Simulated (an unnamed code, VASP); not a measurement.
# Al26N27 (V_Al) in two plane-wave programs, part 2 of 2

Wanted: the spread between two codes on one cell, functional and k mesh. Of the first pair: The structure shown is the start of the unnamed-code relaxation below; VASP solves that cell, so the two are compared at the walk's first step.

VASP 6.6.1 and the unnamed code.

So far. Step 3 (VASP: single point, r2SCAN, start cell, pair 1): The run ends at a pressure of 25.90 GPa, with forces up to 3.2 eV/Å.

## 4. Comparison

Known differences besides the potentials themselves: VASP starts from the moments at which the unnamed code ended; VASP keeps PBE cores, the unnamed code makes them for the functional; fixed occupations in the unnamed code, narrow Gaussian smearing in VASP; the cutoff is 500 eV in the unnamed code and 580 eV in VASP (PREC = Accurate, projectors in real space). Total energies have different zeros and are not compared.

Forces on 9 of the 53 atoms, those with the largest forces and the largest differences (eV/Å; atoms numbered as in POSCAR):

```tsv
atom	unnamed code x, y, z	VASP x, y, z
Al7	-0.896, 0.209, 2.541	-0.901, 0.213, 2.552
Al12	-2.565, 0.834, -1.771	-2.584, 0.838, -1.782
Al15	-0.782, 0.539, 1.477	-0.807, 0.526, 1.469
Al21	0.087, -2.105, 1.813	0.096, -2.106, 1.835
N35	-0.191, -0.569, -2.429	-0.202, -0.559, -2.447
N40	-0.879, 0.048, -2.212	-0.887, 0.052, -2.240
N44	1.635, -0.480, 1.871	1.649, -0.505, 1.881
N48	-2.196, 1.093, 0.460	-2.221, 1.105, 0.459
N52	1.336, -0.910, -0.112	1.359, -0.922, -0.126
```

The forces differ by 11 meV/Å r.m.s., which is 1.1 % of the r.m.s. force of 1.030 eV/Å (both taken over all components). Moments aren't recorded for both runs of this pair, so they may hold unlike magnetic states. The cell carries a charge of -1 e against a uniform background, so its pressure also hangs on how the neutralising background is counted, and in a defect's cell a gap may be the spacing between its levels.

## 5. The unnamed code: relaxation, r2SCAN

This run makes the geometry at which the two programs are then compared.

The structure compared here is the end of the unnamed-code relaxation.

This is the run of step 2 again, met here at its other cell.

## 6. VASP: single point, r2SCAN, relaxed atoms in a fixed cell, pair 2

The same cell, functional and mesh now go to VASP, with its own data sets.

INCAR reads:

```
SYSTEM = Al26N27
PREC = Accurate
ENCUT = 580
EDIFF = 1E-06
NELM = 200
ISMEAR = 0
SIGMA = 0.01
LREAL = Auto
ALGO = Normal
METAGGA = R2SCAN
LASPH = .TRUE.
NELECT = 214
NBANDS = 144
ISPIN = 2
MAGMOM = 0 0 -0 0 -0 -0 -0 -0 -0 -0 -0 0 -0 -0 -0 0 -0 -0 0 -0 0 0 -0 -0 -0 0 -0 -0 -0 -0 -0 -0 -0 -0 0.42 0.06 -0 0.02 -0 -0 0.42 0.02 0.42 0.01 -0 -0 0.06 -0 -0 -0 0.06 -0 0.02
LORBIT = 11
LWAVE = .FALSE.
LCHARG = .FALSE.
ISIF = 2
ISYM = 0
NUPDOWN = 2
GGA_COMPAT = .FALSE.
LMIXTAU = .TRUE.
NCORE = 2
```

POSCAR reads:

```
Al26N27
1.0
    0.0000000000      6.3575641800      6.3575641800
    6.3575641800      0.0000000000      6.3575641800
    6.3575641800      6.3575641800      0.0000000000
Al N
26 27
Direct
    0.0015512972      0.9995677348      0.9993606991
    0.0009456096      0.9996269069      0.3336739090
    0.0046141418      0.0000131511      0.6652949678
    0.0009677235      0.3338164113      0.9993706594
    0.0006661138      0.3335949484      0.3333601349
    0.0003827459      0.3333051908      0.6666425101
    0.0046251148      0.6654438029      0.9998315174
    0.0004229139      0.6669275673      0.3330719323
    0.0013433730      0.6651953038      0.6650348253
    0.3349360939      0.9991872851      0.9991165252
    0.3325935123      0.0000437625      0.3372511061
    0.3359295016      0.9919676613      0.6686098616
    0.3325990679      0.3374089753      0.9998514271
    0.3339401309      0.3332845154      0.3330983957
    0.3323142036      0.3341510232      0.6650730947
    0.3359672133      0.6687966412      0.9917136770
    0.3323148608      0.6651787611      0.3340229683
    0.6673618654      0.0001775955      0.0001022399
    0.6666477408      0.9995422829      0.3343201780
    0.6664057121      0.9991820733      0.6676816711
    0.6666492671      0.3343612200      0.9994488713
    0.6666337921      0.3338227668      0.3337372622
    0.6671648215      0.3373832416      0.6653468176
    0.6664303428      0.6676976566      0.9991583398
    0.6672006181      0.6654587667      0.3372906080
    0.6591016863      0.6687522238      0.6686624225
    0.0841587284      0.0838401684      0.0837005929
    0.0836848771      0.0847742938      0.4163813353
    0.0842157999      0.0848733857      0.7499326821
    0.0836736373      0.4165442522      0.0845286577
    0.0840332607      0.4170309355      0.4167468048
    0.0834609146      0.4163439528      0.7499379964
    0.0842339081      0.7501277243      0.0846382459
    0.0834657372      0.7501840285      0.4161812608
    0.0665906889      0.7551386743      0.7549378089
    0.4169668831      0.0842655643      0.0841241456
    0.4172160065      0.0848576414      0.4168993167
    0.4166715072      0.0845463796      0.7493682110
    0.4172067329      0.4170760573      0.0846540952
    0.4171857764      0.4163430035      0.4162161034
    0.4223598463      0.3991193859      0.7550609419
    0.4166950569      0.7494633160      0.0844188052
    0.4223999891      0.7552497124      0.3988906786
    0.4193779543      0.7522226233      0.7519812284
    0.7510376280      0.0838539040      0.0838093512
    0.7509557610      0.0838387188      0.4169282276
    0.7515280594      0.0841974215      0.7496778378
    0.7509773442      0.4169269671      0.0837661699
    0.7518062833      0.4165588638      0.4164423728
    0.7519441076      0.4170387892      0.7499986329
    0.7515191712      0.7497637294      0.0840961709
    0.7519828471      0.7500987534      0.4169485541
    0.7517859492      0.7494476349      0.7494148288
```

KPOINTS reads:

```
Points of the shifted mesh
1
Reciprocal
 0.2500000000  0.2500000000  0.2500000000 1
```

PAW data sets: Al and N (PBE family, release 64).

Command:

```console
mpirun -np 8 vasp_std
```

Numbers of over 12 decimals in the logs are rounded to 6 here.

Output:

```text
[banner, memory and clock lines left out]
running    8 mpi-ranks, on    1 nodes
[...]
[... a notice as in an earlier step ...]

 LDA part: xc-table for (None), standard interpolation
 POSCAR, INCAR and KPOINTS ok, starting setup
[...]
entering main loop
       N       E                     dE             d eps       ncg     rms          rms(c)
DAV:   1     0.896812120846E+03    0.89681E+03   -0.11172E+05   576   0.153E+03
DAV:   2    -0.504841656350E+03   -0.14017E+04   -0.13388E+04   712   0.312E+02
DAV:   3    -0.606372227275E+03   -0.10153E+03   -0.10040E+03   688   0.905E+01
DAV:   4    -0.607871598656E+03   -0.14994E+01   -0.14960E+01   656   0.117E+01
DAV:   5    -0.607900029739E+03   -0.28431E-01   -0.28419E-01   720   0.151E+00BRMIX: very serious problems
 the old and the new charge density differ
 old charge density:   213.00000 new  214.00000
    0.491E+01
DAV:   6    -0.504534632008E+03    0.10337E+03   -0.22397E+02   656   0.351E+01    0.220E+01
DAV:   7    -0.483556873171E+03    0.20978E+02   -0.11062E+01   640   0.108E+01    0.124E+01
DAV:   8    -0.506287778582E+03   -0.22731E+02   -0.23888E+01   656   0.132E+01    0.830E+00
DAV:   9    -0.484775587679E+03    0.21512E+02   -0.12811E+01   608   0.111E+01    0.116E+00
[...]
DAV:  20    -0.488576626878E+03   -0.22554E-05   -0.14200E-06   456   0.551E-03    0.510E-03
DAV:  21    -0.488576628187E+03   -0.13094E-05   -0.14446E-06   360   0.355E-03    0.294E-03
DAV:  22    -0.488576628454E+03   -0.26709E-06   -0.45538E-07   336   0.255E-03
   1 F= -.48857663E+03 E0= -.48857663E+03  d E =-.174079E-16  mag=     2.0000
```

OUTCAR, selected parts (step 6):

```text
  FREE ENERGIE OF THE ION-ELECTRON SYSTEM (eV)
  ---------------------------------------------------
  free  energy   TOTEN  =      -488.5766284542 eV

  energy  without entropy=     -488.5766284542  energy(sigma->0) =     -488.57662845

 magnetization (x)
# of ion       s       p       d       tot
------------------------------------------
    1       -0.000   0.000   0.000  -0.000
    2       -0.000   0.000   0.000   0.000
    3       -0.002  -0.003   0.000  -0.005
    4       -0.000   0.000   0.000   0.000
    5       -0.000  -0.000   0.000  -0.000
    6       -0.000  -0.000   0.000  -0.000
    7       -0.002  -0.003   0.000  -0.005
    8       -0.000  -0.000   0.000  -0.000
    9       -0.002  -0.003   0.000  -0.005
   10       -0.000  -0.000   0.000  -0.001
   11       -0.002  -0.003   0.000  -0.005
   12        0.000   0.001   0.000   0.002
   13       -0.002  -0.003   0.000  -0.005
[...]
--------------------------------------------------
tot          0.044   1.405   0.000   1.450
```

The run ends at a pressure of 26.17 GPa, with forces up to 0.042 eV/Å.

## 7. Side by side

What differs besides the data sets and the points named for the pairs above, as far as they apply: site moments are counted in spheres of each program's own size. Total energies have different zeros and are not compared.

The two programs side by side:

```tsv
quantity	unnamed code	VASP	difference
total moment, fixed by the input (μB)	2.00	2.00	0.00
moment on N41 (μB)	0.42	0.42	0.00
moment on N43 (μB)	0.42	0.42	0.00
moment on N35 (μB)	0.42	0.42	0.00
moment on N36 (μB)	0.06	0.06	0.00
moment on N51 (μB)	0.06	0.06	0.00
moment on N47 (μB)	0.06	0.06	0.00
```

The largest component of a force difference here is 20 meV/Å. The cell carries a charge of -1 e against a uniform background, so its pressure also hangs on how the neutralising background is counted, and in a defect's cell a gap may be the spacing between its levels.

## 8. Results

```json
{
 "r.m.s. force difference (single point, r2SCAN, start cell, pair 1)": "1.1 % of the r.m.s. force",
 "difference in moment on N41 (single point, r2SCAN, relaxed atoms in a fixed cell, pair 2)": "-0.0020 μB"
}
```

What this shows: The r.m.s. force difference is 1.1 % of the r.m.s. force (single point, r2SCAN, start cell, pair 1), within the 3 % picked in this series as the mark of a large difference. Such differences can come from data sets, numerical settings and the points named under the comparisons, not from the functional's error against experiment.

[Lines on the potential files, build, host, timing and source positions are cut from VASP's logs without a mark.]

[Logs are printed without paths, hosts, clocks, repeated set-up lines and the standing remarks that a program may print on its own settings, such as how far it seeks lower states.]

[Hosts, paths, dates, database ids (printed as entryN), source tags and the programs' standing remarks are cut or masked in the printed files.]

[VASP runs that did not converge can be left out without a line of their own.]
